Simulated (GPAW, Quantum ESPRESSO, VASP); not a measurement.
**CaCo2Ge2 (I4/mmm, 5 atoms in the cell) computed with different codes at matched settings**

Self-consistent single point, at a second geometry (lattice scaled by 0.98). First geometry:

```
CELL_PARAMETERS angstrom
     -2.00458     2.00458     5.22806
      2.00458    -2.00458     5.22806
      2.00458     2.00458    -5.22806
ATOMIC_POSITIONS crystal
  Ca 0.00000 0.00000 0.00000
  Co 0.25000 0.75000 0.50000
  Co 0.75000 0.25000 0.50000
  Ge 0.36710 0.36710 0.00000
  Ge 0.63290 0.63290 0.00000
```

Shared settings, as Quantum ESPRESSO writes them: occupations = smearing; smearing = fermi-dirac; degauss = 0.0036749 Ry; K_POINTS = automatic 7 7 7 0 0 0. Potentials and cutoffs stand in the table.

```csv
code,model,ΔF from the first geometry (meV/atom),pressure (GPa),largest force (eV/Å),cutoff
GPAW,"LDA (Perdew-Wang 92), GPAW PAW datasets LDA (gpaw-data 1.0.1)",-45.3,-4.15,0.030,800 eV
Quantum ESPRESSO,"LDA (PZ), PSlibrary ultrasoft (LDA) pseudopotentials",-42.5,-3.74,0.155,55 Ry
VASP,"LDA (PZ), VASP's LDA PAW potentials (set 64)",-47.2,-5.40,0.013,300 eV
```

For VASP (by 0.8 GPa) the energy change implies a higher mean pressure, against the two pressures, than for the other programs: a sign of finite-basis (Pulay) stress.

Spin polarisation is off in all three runs.

The spread over the programs that give each value: ΔF from the first geometry within 4.7 meV/atom; pressure within 1.66 GPa; largest force within 0.142 eV/Å.

In the pressure, VASP (by 1.25) lies more than 1 GPa from the median of the plane-wave programs. In the force vectors, Quantum ESPRESSO lies more than 0.08 eV/Å from the median of the plane-wave programs.

VASP's run is marked for a possible Pulay error in its stress at this cutoff; no cutoff test was made.

The starting cell comes from a database of computed structures (which also holds hypothetical and non-ambient phases and stackings), without a prior relaxation at this level. Its lattice was rescaled by a random factor within 2.5 % of one. For this run, on top of that: lattice scaled by 0.98.

Left out of this page: unnamed code, ABINIT, CP2K, Elk, FLEUR and SIESTA (not drawn, or without a comparable value).
